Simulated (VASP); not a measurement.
Method: PBE GGA, VASP's PBE PAW potentials (set 64) (plane waves; VASP).

The input files of a VASP run:

### KPOINTS
```
K-points
0
G
 4 4 1
0 0 0
```

### INCAR
```
! general
SYSTEM  =  AlN(110) slab
PREC    =  Normal
ENCUT   =  450
LREAL   =  Auto
LASPH   =  .TRUE.

! electronic loop
EDIFF   =  1E-6
NELM    =  100
NELMIN  =  4
ALGO    =  Normal

! smearing
ISMEAR  =  0
SIGMA   =  0.05

! functional
GGA     =  PE

! output
LWAVE   =  .FALSE.
LCHARG  =  .FALSE.
LORBIT  =  11
LVHAR   =  .TRUE.

! other
LDIPOL  =  .TRUE.
IDIPOL  =  3
DIPOL   =  0.5 0.5 0.5
```

File POSCAR:
```
AlN(110) slab
1.0
  5.0117898928   0.0000000000   0.0000000000
  0.0000000000   5.4217110744   0.0000000000
  0.0000000000   0.0000000000  24.4882338319
Al N
12 12
Cart
  0.0907436728   4.8005635077  15.9631632415
  2.5966386192   3.3320031039  15.9631632415
  4.9952955014   2.2462762209  14.6462924225
  2.4894005550   0.4645793163  14.6462924225
  5.0060448410   4.9639888146  13.0126933094
  2.5001498946   3.1685777970  13.0126933094
  5.0060448410   2.2531332774  11.4755405225
  2.5001498946   0.4577222598  11.4755405225
  4.9952955014   4.9571317581   9.8419414094
  2.4894005550   3.1754348535   9.8419414094
  0.0907436728   2.0897079705   8.5250705904
  2.5966386192   0.6211475667   8.5250705904
  1.8687932808   4.9746425772  16.1530394160
  4.3746882272   3.1579240344  16.1530394160
  1.8959786125   2.2593887869  14.6015790429
  4.4018735589   0.4514667503  14.6015790429
  1.9102350944   4.9807133007  13.0343730832
  4.4161300408   3.1518533109  13.0343730832
  1.9102350944   2.2698577635  11.4538607487
  4.4161300408   0.4409977737  11.4538607487
  1.8959786125   4.9702443241   9.8866547890
  4.4018735589   3.1623222875   9.8866547890
  1.8687932808   2.2637870400   8.3351944159
  4.3746882272   0.4470684972   8.3351944159
```

POTCAR, in this order: Al N (PBE.64 set). Program: vasp_std. Read from the step before: WAVECAR.

Estimate the energy per atom (σ→0), band gap (on the k-mesh).

```yaml
energy per atom (σ→0): -7.132 eV/atom
band gap (on the k-mesh): 2.96 eV
```

**OSZICAR**
```
       N       E                     dE             d eps       ncg     rms          rms(c)
DAV:   1    -0.171176674239E+03   -0.17118E+03   -0.29300E-05  1556   0.401E-02    0.689E-03
DAV:   2    -0.171176671436E+03    0.28024E-05   -0.98853E-06  1290   0.191E-02    0.403E-03
DAV:   3    -0.171176670873E+03    0.56373E-06   -0.79818E-06  1188   0.140E-02    0.296E-03
DAV:   4    -0.171176670895E+03   -0.22306E-07   -0.19646E-06   869   0.704E-03
   1 F= -.17117667E+03 E0= -.17117667E+03  d E =-.261107E-15
```

The cell is a thin slab with vacuum, built from AlN (wurtzite): (110) face.
